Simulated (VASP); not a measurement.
A 63-atom supercell of SiC (zinc blende) holds O on the C site with a neighbouring Si vacancy in charge state +1. It is relaxed twice, with the total moment held at 1 and at 3 μB. All values below come from PBE GGA, VASP's PBE PAW potentials (set 64) (plane waves; VASP 6.6.1). Run with PREC = Normal, LREAL = Auto, ISYM = 0, NELECT = 253.0, EDIFF = 1E-5, 400 eV cut-off, 1×1×1 Γ-centred mesh, Gaussian smearing of 0.050 eV, potentials Si C O.

The cell is charged, with a uniform compensating background. The supercell is sampled at Γ alone, which is coarse: total energies, pressure and levels can be off, energies of defects by several tenths of an eV.

Question: Which spin state lies lower, and by how much?

Answer: The state with 1 μB lies lower, by 0.49 eV.

The cell is a supercell with a defect, built from SiC (zinc blende).
